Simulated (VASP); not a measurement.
# NaCl (Fm-3m) in VASP: notebook

NaCl is run at these levels: LDA; tasks: single point, relaxation of cell and atoms.

Program: VASP 6.6.1. These are calculated values, not measurements. Logs are shortened: lines on timing, memory, paths and dates and some standing lists are left out, and cuts for length are marked.

### 1 The cell of the first run

It takes space group Fm-3m (No. 225, cubic). Conventional cell: a = 5.464 Å, b = 5.464 Å, c = 5.464 Å, α = 90.00°, β = 90.00°, γ = 90.00°. Na (site symmetry m-3m) has 6 Cl at 2.73 Å within 3.6 Å. Cl (site symmetry m-3m) has 6 Na at 2.73 Å within 3.6 Å.

### 2 Single point, LDA

The input, INCAR:

```
ALGO = Normal
EDIFF = 1E-6
ENCUT = 520
GGA = CA
ISIF = 2
ISMEAR = 0
LASPH = T
LCHARG = F
LREAL = F
LWAVE = F
NBANDS = 14
NELM = 80
PREC = Accurate
SIGMA = 0.01
```

The input, KPOINTS:

```
k-points
0
Gamma
  9 9 9
```

The input, POSCAR:

```
NaCl
1.0
    0.0000000000      2.7318937245      2.7318937245
    2.7318937245      0.0000000000      2.7318937245
    2.7318937245      2.7318937245      0.0000000000
Na Cl
1 1
Direct
    0.0000000000      0.0000000000      0.0000000000
    0.5000000000      0.5000000000      0.5000000000
```

Potentials or basis: VASP PAW LDA potentials, release 64 (Na_pv, Cl).

Started as:

```sh
$ cat potpaw_LDA.64/Na_pv/POTCAR potpaw_LDA.64/Cl/POTCAR > POTCAR
$ mpirun -np 1 vasp_std > vasp.out
```

OUTCAR:

```text
EDIFF = 1E-6
   ENCUT = 520
   GGA = CA
   ISIF = 2
   ISMEAR = 0
   LASPH = T
   LREAL = F
   NELM = 80
   PREC = Accurate

 ion  position               nearest neighbor table
   1  0.000  0.000  0.000-
   2  0.500  0.500  0.500-

  LATTYP: Found a face centered cubic cell.
 ALAT       =     5.4637874490

  Lattice vectors:

 A1 = (   0.0000000000,   2.7318937245,   2.7318937245)
 A2 = (   2.7318937245,   0.0000000000,   2.7318937245)
 A3 = (   2.7318937245,   2.7318937245,   0.0000000000)

Analysis of symmetry for initial positions (statically):
=====================================================================
 Subroutine PRICEL returns:
 Original cell was already a primitive cell.

 Routine SETGRP: Setting up the symmetry group for a
 face centered cubic supercell.

 Subroutine GETGRP returns: Found 48 space group operations
 (whereof 48 operations were pure point group operations)
 out of a pool of 48 trial point group operations.

The static configuration has the point symmetry O_h .

Analysis of symmetry for dynamics (positions and initial velocities):
=====================================================================
 Subroutine PRICEL returns:
 Original cell was already a primitive cell.

 Routine SETGRP: Setting up the symmetry group for a
 face centered cubic supercell.

 Subroutine GETGRP returns: Found 48 space group operations
 (whereof 48 operations were pure point group operations)
 out of a pool of 48 trial point group operations.

The dynamic configuration has the point symmetry O_h .

 Subroutine INISYM returns: Found 48 space group operations
 (whereof 48 operations are pure point group operations),
 and found     1 'primitive' translations

----------------------------------------------------------------------------------------

                                     Primitive cell

  volume of cell :      40.7776

  direct lattice vectors                    reciprocal lattice vectors
     0.000000000  2.731893724  2.731893724    -0.183023225  0.183023225  0.183023225
     2.731893724  0.000000000  2.731893724     0.183023225 -0.183023225  0.183023225
     2.731893724  2.731893724  0.000000000     0.183023225  0.183023225 -0.183023225

  length of vectors
     3.863481156  3.863481156  3.863481156     0.317005525  0.317005525  0.317005525

  position of ions in fractional coordinates (direct lattice)
     0.000000000  0.000000000  0.000000000
     0.500000000  0.500000000  0.500000000

  ion indices of the primitive-cell ions
   primitive index   ion index
                 1           1
                 2           2

----------------------------------------------------------------------------------------

 KPOINTS: k-points

Automatic generation of k-mesh.
 Grid dimensions read from file:
 generate k-points for:    9    9    9

 Generating k-lattice:

  Cartesian coordinates                     Fractional coordinates (reciprocal lattice)
    -0.020335914  0.020335914  0.020335914     0.111111111  0.000000000  0.000000000
     0.020335914 -0.020335914  0.020335914     0.000000000  0.111111111  0.000000000
     0.020335914  0.020335914 -0.020335914     0.000000000  0.000000000  0.111111111

  Length of vectors
     0.035222836  0.035222836  0.035222836

  Shift w.r.t. Gamma in fractional coordinates (k-lattice)
     0.000000000  0.000000000  0.000000000

 Subroutine IBZKPT returns following result:
 ===========================================

 Found     35 irreducible k-points:

 Following reciprocal coordinates:
            Coordinates               Weight
  0.000000  0.000000  0.000000      1.000000
  0.111111  0.000000  0.000000      8.000000
  0.222222  0.000000  0.000000      8.000000
  0.333333  0.000000  0.000000      8.000000
  0.444444  0.000000  0.000000      8.000000
  0.111111  0.111111  0.000000      6.000000
[... 16 lines left out ...]
 -0.333333  0.333333  0.000000     12.000000
  0.444444  0.444444  0.000000      6.000000
 [... further k-points ...]
   k-points           NKPTS =     35   k-points in BZ     NKDIM =     35   number of bands    NBANDS=     14
   number of dos      NEDOS =    301   number of ions     NIONS =      2
   total plane-waves  NPLWV =  27000
   dimension x,y,z NGX =    30 NGY =   30 NGZ =   30
   dimension x,y,z NGXF=    60 NGYF=   60 NGZF=   60
   ions per type =               1   1
   NGX,Y,Z   is equivalent  to a cutoff of  12.91, 12.91, 12.91 a.u.
   NGXF,Y,Z  is equivalent  to a cutoff of  25.82, 25.82, 25.82 a.u.
 SYSTEM =  unknown system
   PREC   = accura    normal or accurate (medium, high low for compatibility)
   ISTART =      0    job   : 0-new  1-cont  2-samecut
   ICHARG =      2    charge: 1-file 2-atom 10-const
   ISPIN  =      1    spin polarized calculation?
   LNONCOLLINEAR =      F non collinear calculations
   LSORBIT =      F    spin-orbit coupling
   LASPH  =      T    aspherical Exc in radial PAW
   ENCUT  =  520.0 eV  38.22 Ry    6.18 a.u.   7.18  7.18  7.18*2*pi/ulx,y,z
   NELM   =     80;   NELMIN=  2; NELMDL= -5     # of ELM steps
   EDIFF  = 0.1E-05   stopping-criterion for ELM
   LREAL  =      F    real-space projection
   EDIFFG = 0.1E-04   stopping-criterion for IOM
   NSW    =      0    number of steps for IOM
   IBRION =     -1    ionic relax: 0-MD 1-quasi-New 2-CG
   NFREE  =      0    steps in history (QN), initial steepest desc. (CG)
   ISIF   =      2    stress and relaxation
   ISYM   =      2    0-nonsym 1-usesym 2-fastsym
   POTIM  = 0.5000    time-step for ionic-motion
   TEBEG  =    0.0;   TEEND  =   0.0 temperature during run
   PSTRESS=    0.0 pullay stress
   NELECT =      14.0000    total number of electrons
   NUPDOWN=      -1.0000    fix difference up-down
   EMIN   =  10.00;   EMAX   =-10.00  energy-range for DOS
   EFERMI =   0.00;   METHOD = LEGACY
   ISMEAR =     0;   SIGMA  =   0.01  broadening in eV -4-tet -1-fermi 0-gaus
   EFERMI_NEDOS =   21; number of points for ismear=-14 and -15
   IALGO  =     38    algorithm
   IMIX   =      4    mixing-type and parameters
     AMIX     =   0.40;   BMIX     =  1.00
     AMIX_MAG =   1.60;   BMIX_MAG =  1.00
  volume/ion in A,a.u.               =      20.39       137.59
  Fermi-wavevector in a.u.,A,eV,Ry     =   1.146332  2.166253 17.879101  1.314077
  Thomas-Fermi vector in A             =   2.283017
   LORBIT       =      0    0 simple, 1 ext, 2 COOP (PROOUT), +10 PAW based schemes
   GGA     = CA    functional components
   LHFCALC =     F    Hartree Fock is set to
   AEXX    =    0.0000 exact exchange contribution
   IVDW    =     0    specifies the selected vdW correction
   LEPSILON=     F    determine dielectric tensor
   LRPA    =     F    only Hartree local field effects (RPA)
 non-spin polarized calculation
 Gauss-broadening in eV      SIGMA  =   0.01
  energy-cutoff  :      520.00
  volume of cell :       40.78
 maximum number of plane-waves:      1113
 NGX is ok and might be reduce to    30
   NGX = 15   NGY = 15   NGZ = 15

 number of electron      13.9999993 magnetization

 Free energy of the ion-electron system (eV)
  ---------------------------------------------------
  ext. energy  EPLUGINS =         0.00000000
  ---------------------------------------------------
  free energy    TOTEN  =        -7.38918172 eV

  energy without entropy =       -7.38918172  energy(sigma->0) =       -7.38918172

 E-fermi :  -0.2038     XC(G=0):  -9.1393

 val. band max:       -0.3556038006   @ k =   0.0000   0.0000   0.0000
 cond. band min:       4.7264009154   @ k =   0.0000   0.0000   0.0000
 fundamental gap:      5.0820047160
 Fermi energy:        -0.2037881411

 k-point     1 :       0.0000    0.0000    0.0000
  band No.  band energies     occupation
      1     -20.9834      2.00000
      2     -20.9834      2.00000
      3     -20.9834      2.00000
      4     -13.1803      2.00000
      5      -0.3556      2.00000
      6      -0.3556      2.00000
      7      -0.3556      2.00000
      8       4.7264      0.00000
      9      10.5741      0.00000
     10      10.5741      0.00000
     11      10.5741      0.00000
     12      12.9321      0.00000
     13      12.9321      0.00000
     14      14.4605      0.00000

 k-point     2 :       0.1111    0.0000    0.0000
  band No.  band energies     occupation
      1     -20.9892      2.00000
      2     -20.9838      2.00000
      3     -20.9838      2.00000
      4     -13.1287      2.00000
      5      -0.7261      2.00000
      6      -0.3975      2.00000
      7      -0.3975      2.00000
      8       5.1761      0.00000
      9      10.1039      0.00000
     10      10.7544      0.00000
     11      10.7544      0.00000
     12      12.7125      0.00000
     13      12.7125      0.00000
     14      15.3454      0.00000

 k-point     3 :       0.2222    0.0000    0.0000
  band No.  band energies     occupation
      1     -21.0038      2.00000
      2     -20.9848      2.00000
      3     -20.9848      2.00000
      4     -12.9940      2.00000
      5      -1.4968      2.00000
      6      -0.5000      2.00000
      7      -0.5000      2.00000
      8       6.0675      0.00000
      9       9.5884      0.00000
     10      10.9650      0.00000
     11      10.9650      0.00000
     12      12.7426      0.00000
     13      12.7426      0.00000
     14      15.6903      0.00000

 k-point     4 :       0.3333    0.0000    0.0000
  band No.  band energies     occupation
      1     -21.0201      2.00000
      2     -20.9859      2.00000
      3     -20.9859      2.00000
      4     -12.8336      2.00000
      5      -2.2171      2.00000
      6      -0.6112      2.00000
      7      -0.6112      2.00000
      8       6.6136      0.00000
      9       9.8602      0.00000
     10      10.7725      0.00000
     11      10.7725      0.00000
     12      13.7908      0.00000
     13      13.7908      0.00000
     14      15.1385      0.00000

 k-point     5 :       0.4444    0.0000    0.0000
  band No.  band energies     occupation
      1     -21.0306      2.00000
      2     -20.9866      2.00000
      3     -20.9866      2.00000
      4     -12.7240      2.00000
      5      -2.6365      2.00000
      6      -0.6810      2.00000
      7      -0.6810      2.00000
      8       6.6983      0.00000
      9      10.5654      0.00000
     10      10.5722      0.00000
     11      10.5722      0.00000
[... 276 lines left out ...]
 k-point    22 :      -0.4444    0.3333    0.0000
  band No.  band energies     occupation
      1     -21.0138      2.00000
      2     -21.0030      2.00000
      3     -20.9933      2.00000
      4     -12.6501      2.00000
      5      -2.1719      2.00000
      6      -1.5370      2.00000
      7      -0.9710      2.00000
      8       7.6153      0.00000
      9       8.4838      0.00000
     10      10.2995      0.00000
     11      12.6142      0.00000
     12      13.7619      0.00000
     13      15.8925      0.00000
     14      17.5357      0.00000

 k-point    23 :      -0.3333    0.3333    0.0000
  band No.  band energies     occupation
      1     -21.0134      2.00000
      2     -21.0065      2.00000
      3     -20.9908      2.00000
      4     -12.6488      2.00000
      5      -1.9802      2.00000
      6      -1.8554      2.00000
      7      -0.8820      2.00000
      8       8.0085      0.00000
      9       9.1372      0.00000
     10       9.8747      0.00000
     11      12.0663      0.00000
     12      13.5920      0.00000
     13      14.4737      0.00000
     14      18.4753      0.00000

 k-point    24 :       0.4444    0.4444    0.0000
  band No.  band energies     occupation
      1     -21.0154      2.00000
      2     -20.9960      2.00000
      3     -20.9960      2.00000
      4     -12.6695      2.00000
      5      -2.3358      2.00000
      6      -1.0600      2.00000
      7      -1.0600      2.00000
      8       7.1418      0.00000
      9       7.3358      0.00000
     10      11.0792      0.00000
     11      14.5123      0.00000
     12      14.5123      0.00000
     13      15.0270      0.00000
     14      17.4734      0.00000

 [... further k-points ...]

------------------------ aborting loop because EDIFF is reached ----------------------------------------

  FORCE on cell =-STRESS in cart. coord.  units (eV):
  Direction    XX          YY          ZZ          XY          YZ          ZX
  --------------------------------------------------------------------------------------
  -------------------------------------------------------------------------------------
  Total        0.0103701      0.0103701      0.0103701      0.0000000      0.0000000      0.0000000
  in kB        0.4074467      0.4074467      0.4074467      0.0000000      0.0000000      0.0000000
  external PRESSURE =       0.4074467 kB  Pullay stress =       0.0000000 kB

 VOLUME and BASIS-vectors are now :
 -----------------------------------------------------------------------------
  energy-cutoff  :      520.00
  volume of cell :       40.78
      direct lattice vectors                 reciprocal lattice vectors
     0.000000000  2.731893724  2.731893724    -0.183023225  0.183023225  0.183023225
     2.731893724  0.000000000  2.731893724     0.183023225 -0.183023225  0.183023225
     2.731893724  2.731893724  0.000000000     0.183023225  0.183023225 -0.183023225

 POSITION                                       TOTAL-FORCE (eV/Angst)
 -----------------------------------------------------------------------------------
      0.00000      0.00000      0.00000        -0.000000     -0.000000     -0.000000
      2.73189      2.73189      2.73189         0.000000      0.000000      0.000000
 -----------------------------------------------------------------------------------
    total drift:                               -0.000000      0.000000      0.000000

  FREE ENERGIE OF THE ION-ELECTRON SYSTEM (eV)
  ---------------------------------------------------
  free  energy   TOTEN  =        -7.3891817155 eV

  energy  without entropy=       -7.3891817155  energy(sigma->0) =       -7.38918172
```

It took 24 s on 1 thread of Intel Xeon 8259CL, shared host; peak memory 0.12 GiB.

What came out:

```yaml
Free_energy: -7.3892 eV
Pressure: 0.0 GPa
Band_gap_on_the_k_mesh: 5.08 eV
```

Caveat: an odd mesh through Γ misses points on the zone boundary, where band edges can lie.

### 3 Relaxation of cell and atoms, LDA

This run uses another cell than the first one, of 21.95 Å³/atom.

The input, INCAR:

```
SYSTEM = NaCl
  PREC = Accurate
  ENCUT = 600
  EDIFF = 1E-6
  ISMEAR = 0
  SIGMA = 0.01
  LREAL = .FALSE.
  LASPH = .TRUE.
  NELM = 80
  ALGO = Normal
  ISIF = 3
  LWAVE = .FALSE.
  LCHARG = .FALSE.
  GGA = CA
  IBRION = 2
  NSW = 80
  EDIFFG = -0.005
```

The input, KPOINTS:

```
regular mesh
0
G
  9 9 9
  0 0 0
```

The input, POSCAR:

```
NaCl
1.0
    0.0000000000      2.8000000000      2.8000000000
    2.8000000000      0.0000000000      2.8000000000
    2.8000000000      2.8000000000      0.0000000000
Na Cl
1 1
Direct
    0.0000000000      0.0000000000      0.0000000000
    0.5000000000      0.5000000000      0.5000000000
```

Potentials or basis: VASP PAW LDA potentials, release 64 (Na_pv, Cl).

Started as:

```sh
$ cat potpaw_LDA.64/Na_pv/POTCAR potpaw_LDA.64/Cl/POTCAR > POTCAR
$ mpirun -np 1 vasp_std > vasp.out
```

It took 70 s on 1 thread of Intel Xeon 8259CL, shared host; peak memory 0.13 GiB.

The run converged. Its results:

- Free energy: -7.3897 eV
- Relaxed volume: 20.40 Å³/atom
- Relaxed cell: a = 3.864 Å, b = 3.864 Å, c = 3.864 Å, α = 60.00°, β = 60.00°, γ = 60.00°
- Space group after relaxing (to 0.1 Å): Fm-3m (No. 225)
- Energy gained by relaxing: 10.1 meV/atom
- Ionic steps: 5
- Pressure after relaxing: 0.0 GPa
- Band gap on the k mesh: 5.08 eV

The path:
| step | energy change (eV) | largest force (eV/Å) | pressure (GPa) | volume (Å³) |
| --- | --- | --- | --- | --- |
| 1 | 0.0000 | 0.0000 | -1.95 | 43.90 |
| 2 | -0.0157 | 0.0000 | -1.08 | 42.23 |
| 3 | -0.0190 | 0.0000 | 0.49 | 40.12 |
| 4 | -0.0203 | 0.0000 | 0.04 | 40.74 |
| 5 | -0.0203 | 0.0000 | 0.01 | 40.80 |

Final structure:
```
Na Cl
1.0
     0.00000    2.73250    2.73250
     2.73250    0.00000    2.73250
     2.73250    2.73250    0.00000
Na Cl
1 1
Direct
  0.00000 0.00000 0.00000
  0.50000 0.50000 0.50000
```

Levels at points of the mesh, in eV from the valence-band top:
| k point | band 5 | band 6 | band 7 | band 8 | band 9 | band 10 |
| --- | --- | --- | --- | --- | --- | --- |
| (0.00, 0.00, 0.00) | 0.00 | 0.00 | 0.00 | 5.08 | 10.93 | 10.93 |

Caveat: an odd mesh through Γ misses points on the zone boundary, where band edges can lie.
